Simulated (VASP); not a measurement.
OSZICAR of a VASP run on MoTe2 (space group P6_3/mmc):

### OSZICAR
```
...
RMM:   8    -0.549229136691E+01    0.36021E-03   -0.89418E-04   505   0.681E-02    0.224E-02
RMM:   9    -0.549295844620E+01   -0.66708E-03   -0.76330E-06   532   0.254E-02    0.112E-02
RMM:  10    -0.549302225970E+01   -0.63813E-04   -0.10091E-04   526   0.951E-03    0.633E-03
RMM:  11    -0.549308235797E+01   -0.60098E-04   -0.50963E-05   537   0.684E-03    0.162E-03
RMM:  12    -0.549307206055E+01    0.10297E-04   -0.62749E-07   568   0.300E-03    0.119E-03
RMM:  13    -0.549305646045E+01    0.15600E-04   -0.27945E-05   581   0.148E-03    0.601E-04
RMM:  14    -0.549304759917E+01    0.88613E-05    0.26452E-05   553   0.143E-03    0.185E-04
RMM:  15    -0.549304438605E+01    0.32131E-05    0.94748E-06   554   0.110E-03    0.191E-04
RMM:  16    -0.549304506676E+01   -0.68071E-06    0.51867E-06   398   0.101E-03    0.136E-04
RMM:  17    -0.549304514484E+01   -0.78077E-07   -0.11220E-05   509   0.105E-03    0.757E-05
RMM:  18    -0.549304473044E+01    0.41439E-06    0.27225E-06   341   0.986E-04    0.145E-05
RMM:  19    -0.549304495011E+01   -0.21967E-06   -0.68427E-06   323   0.982E-04    0.463E-05
RMM:  20    -0.549304485696E+01    0.93150E-07   -0.37681E-06   311   0.983E-04    0.188E-05
RMM:  21    -0.549304488450E+01   -0.27534E-07    0.17688E-06   308   0.981E-04    0.398E-05
RMM:  22    -0.549304489342E+01   -0.89256E-08   -0.13050E-05   309   0.982E-04    0.274E-05
RMM:  23    -0.549304486882E+01    0.24603E-07   -0.17966E-05   307   0.981E-04    0.287E-05
RMM:  24    -0.549304484571E+01    0.23115E-07   -0.20792E-05   299   0.981E-04    0.205E-05
RMM:  25    -0.549304492148E+01   -0.75779E-07   -0.51486E-06   294   0.981E-04    0.226E-05
RMM:  26    -0.549304490188E+01    0.19600E-07   -0.32655E-05   291   0.983E-04    0.214E-05
RMM:  27    -0.549304491217E+01   -0.10290E-07   -0.57169E-06   287   0.982E-04    0.189E-05
 Linear response DOF=           4
 Linear response progress:
  Degree of freedom:   1/  4
       N       E                     dE             d eps       ncg     rms          rms(c)
RMM:   1    -0.418784560332E-01   -0.41878E-01   -0.99031E-03  1893   0.837E-01
RMM:   2    -0.380786668302E-01    0.37998E-02   -0.54386E-03  1328   0.265E-01    0.807E-02
RMM:   3    -0.381161734032E-01   -0.37507E-04   -0.56153E-04  1474   0.636E-02    0.478E-02
RMM:   4    -0.381173305395E-01   -0.11571E-05   -0.67711E-05  1512   0.216E-02    0.276E-02
RMM:   5    -0.381252730755E-01   -0.79425E-05   -0.20663E-05  1408   0.155E-02    0.244E-03
RMM:   6    -0.381209281811E-01    0.43449E-05   -0.19579E-06  1469   0.450E-03    0.125E-03
RMM:   7    -0.381186511273E-01    0.22771E-05   -0.26717E-06  1525   0.214E-03    0.534E-04
RMM:   8    -0.381185881978E-01    0.62929E-07   -0.68620E-07  1519   0.794E-04    0.354E-04
RMM:   9    -0.381188630808E-01   -0.27488E-06   -0.65740E-07  1613   0.382E-04    0.165E-04
RMM:  10    -0.381189619920E-01   -0.98911E-07    0.15744E-07  1614   0.236E-04    0.482E-05
RMM:  11    -0.381189922127E-01   -0.30221E-07   -0.38131E-08  1807   0.163E-04    0.188E-05
RMM:  12    -0.381189957972E-01   -0.35845E-08   -0.77444E-08  1878   0.140E-04    0.923E-06
 Linear response progress:
  Degree of freedom:   2/  4
       N       E                     dE             d eps       ncg     rms          rms(c)
RMM:   1    -0.865650630084E-01   -0.86565E-01    0.18764E-02   789   0.100E+00
RMM:   2    -0.802853082546E-01    0.62798E-02   -0.57273E-03   495   0.300E-01    0.209E-01
RMM:   3    -0.802359293196E-01    0.49379E-04   -0.15781E-03   500   0.144E-01    0.162E-01
RMM:   4    -0.802117295215E-01    0.24200E-04   -0.23134E-04   500   0.620E-02    0.104E-01
RMM:   5    -0.802125792379E-01   -0.84972E-06   -0.95645E-05   482   0.512E-02    0.737E-02
RMM:   6    -0.802013964589E-01    0.11183E-04   -0.66865E-05   475   0.396E-02    0.785E-03
RMM:   7    -0.802026075800E-01   -0.12111E-05   -0.12166E-05   533   0.133E-02    0.881E-03
RMM:   8    -0.802022532019E-01    0.35438E-06    0.15874E-06   536   0.459E-03    0.676E-03
RMM:   9    -0.802041163099E-01   -0.18631E-05    0.29906E-08   512   0.469E-03    0.286E-03
RMM:  10    -0.802036871262E-01    0.42918E-06   -0.75951E-07   491   0.265E-03    0.416E-04
RMM:  11    -0.802036014407E-01    0.85685E-07    0.21402E-06   605   0.782E-04    0.416E-04
RMM:  12    -0.802038260476E-01   -0.22461E-06    0.68504E-07   524   0.524E-04    0.217E-04
RMM:  13    -0.802039447407E-01   -0.11869E-06    0.94151E-07   577   0.256E-04    0.803E-05
RMM:  14    -0.802039496215E-01   -0.48808E-08    0.55640E-07   606   0.141E-04    0.391E-05
RMM:  15    -0.802039514693E-01   -0.18478E-08    0.14097E-07   611   0.118E-04    0.283E-05
RMM:  16    -0.802039539990E-01   -0.25297E-08    0.67554E-07   640   0.941E-05    0.139E-05
RMM:  17    -0.802039449475E-01    0.90515E-08    0.55749E-07   615   0.861E-05    0.980E-06
RMM:  18    -0.802039468062E-01   -0.18587E-08    0.65714E-07   610   0.837E-05    0.497E-06
RMM:  19    -0.802039496923E-01   -0.28861E-08    0.53840E-07   603   0.827E-05    0.462E-06
RMM:  20    -0.802039556748E-01   -0.59826E-08    0.53711E-07   614   0.831E-05    0.143E-06
RMM:  21    -0.802039519564E-01    0.37184E-08    0.50366E-07   473   0.819E-05    0.294E-06
RMM:  22    -0.802039573085E-01   -0.53520E-08    0.55908E-07   398   0.816E-05    0.149E-06
RMM:  23    -0.802039568457E-01    0.46280E-09    0.39013E-07   404   0.816E-05    0.255E-06
RMM:  24    -0.802039586230E-01   -0.17773E-08    0.50389E-07   404   0.816E-05    0.143E-06
RMM:  25    -0.802039582246E-01    0.39832E-09    0.32441E-07   392   0.816E-05    0.274E-06
RMM:  26    -0.802039599709E-01   -0.17462E-08    0.52056E-07   393   0.816E-05    0.199E-06
RMM:  27    -0.802039578037E-01    0.21672E-08    0.38656E-07   392   0.816E-05    0.277E-06
RMM:  28    -0.802039592619E-01   -0.14583E-08    0.61822E-07   394   0.816E-05    0.218E-06
RMM:  29    -0.802039587177E-01    0.54423E-09    0.41333E-07   413   0.816E-05    0.290E-06
RMM:  30    -0.802039618697E-01   -0.31520E-08    0.63202E-07   390   0.816E-05    0.260E-06
 Linear response progress:
  Degree of freedom:   3/  4
       N       E                     dE             d eps       ncg     rms          rms(c)
RMM:   1    -0.855038681264E+00   -0.85504E+00    0.38706E-01   868   0.224E+01
RMM:   2    -0.680517698906E+00    0.17452E+00   -0.31961E-01  1138   0.321E+00    0.142E-01
RMM:   3    -0.686444606018E+00   -0.59269E-02   -0.20759E-02  1463   0.690E-01    0.789E-02
RMM:   4    -0.685993831860E+00    0.45077E-03   -0.79154E-04  1686   0.124E-01    0.341E-02
RMM:   5    -0.685846811718E+00    0.14702E-03   -0.28555E-04  1686   0.376E-02    0.505E-03
RMM:   6    -0.685883478598E+00   -0.36667E-04   -0.17151E-04  1686   0.154E-02    0.204E-03
RMM:   7    -0.685896546455E+00   -0.13068E-04   -0.62889E-05  1673   0.681E-03    0.105E-03
RMM:   8    -0.685908274888E+00   -0.11728E-04   -0.36937E-05  1632   0.379E-03    0.681E-04
RMM:   9    -0.685912001813E+00   -0.37269E-05   -0.12839E-05  1702   0.211E-03    0.426E-04
RMM:  10    -0.685915665317E+00   -0.36635E-05   -0.51266E-06  1625   0.143E-03    0.154E-04
RMM:  11    -0.685916859193E+00   -0.11939E-05   -0.23572E-06  1858   0.902E-04    0.880E-05
RMM:  12    -0.685916781951E+00    0.77242E-07   -0.77895E-07  1971   0.617E-04    0.438E-05
RMM:  13    -0.685917024440E+00   -0.24249E-06   -0.67668E-07  2070   0.472E-04    0.309E-05
RMM:  14    -0.685917279522E+00   -0.25508E-06   -0.12954E-07  2014   0.398E-04    0.180E-05
RMM:  15    -0.685917521598E+00   -0.24208E-06   -0.26984E-07  2094   0.340E-04    0.693E-06
RMM:  16    -0.685917494252E+00    0.27346E-07    0.72097E-08  2125   0.300E-04    0.117E-05
RMM:  17    -0.685917492863E+00    0.13892E-08   -0.45311E-08  2124   0.278E-04    0.119E-05
 Linear response progress:
  Degree of freedom:   4/  4
       N       E                     dE             d eps       ncg     rms          rms(c)
RMM:   1    -0.984097097548E+00   -0.98410E+00    0.77728E-01   355   0.225E+01
RMM:   2    -0.811930525461E+00    0.17217E+00   -0.30971E-01   443   0.288E+00    0.173E-01
RMM:   3    -0.817994429757E+00   -0.60639E-02   -0.21950E-02   518   0.660E-01    0.919E-02
RMM:   4    -0.817311437223E+00    0.68299E-03   -0.80221E-04   559   0.112E-01    0.402E-02
RMM:   5    -0.817164118961E+00    0.14732E-03   -0.13348E-04   582   0.353E-02    0.224E-02
RMM:   6    -0.817076346503E+00    0.87772E-04   -0.20461E-05   581   0.144E-02    0.376E-03
RMM:   7    -0.817108452455E+00   -0.32106E-04   -0.31005E-06   577   0.534E-03    0.156E-03
RMM:   8    -0.817118967764E+00   -0.10515E-04   -0.22574E-06   596   0.285E-03    0.828E-04
RMM:   9    -0.817121788685E+00   -0.28209E-05   -0.26508E-06   617   0.106E-03    0.401E-04
RMM:  10    -0.817120781578E+00    0.10071E-05   -0.16993E-07   588   0.681E-04    0.188E-04
RMM:  11    -0.817119960415E+00    0.82116E-06   -0.70307E-07   603   0.395E-04    0.419E-05
RMM:  12    -0.817119984366E+00   -0.23952E-07    0.49710E-09   679   0.267E-04    0.494E-05
RMM:  13    -0.817120020674E+00   -0.36307E-07   -0.16630E-07   642   0.221E-04    0.159E-05
RMM:  14    -0.817120004506E+00    0.16167E-07    0.65423E-08   666   0.205E-04    0.120E-05
RMM:  15    -0.817120003823E+00    0.68370E-09   -0.10719E-07   642   0.192E-04    0.724E-06
RMM:  16    -0.817120029196E+00   -0.25373E-07    0.17637E-07   666   0.186E-04    0.661E-06
RMM:  17    -0.817120038533E+00   -0.93375E-08    0.63572E-08   674   0.183E-04    0.213E-06
 Linear response finished
```

### Question
Which electronic solver shows in the log?

### Answer
The lines shown are RMM-DIIS steps of the linear response (LEPSILON = .TRUE., IBRION = 8). They don't tell the solver of the ground state: the INCAR had ALGO = Normal, which uses blocked Davidson there.

### Question
Did the run converge, and is the last E in the log the crystal's total energy?

### Answer
The run converged. The last E belongs to the linear response to a displacement and isn't the total energy. The run used EDIFF = 1E-8, NELM = 100 (LDA (Ceperley-Alder, Perdew-Zunger), plane waves, VASP's LDA PAW potentials (set 64)).

The structure is a typed MoTe2 crystal (P6_3/mmc). The cell was not relaxed at this level. The k-mesh is coarse (spacing up to 0.45 per Å, 2π included), so the numbers may not be converged in it. The run is one of a series of settings (EDIFF = 1E-8, IBRION = 8, LEPSILON = .TRUE., NSW = 1 against the base run), some of them coarse on purpose.
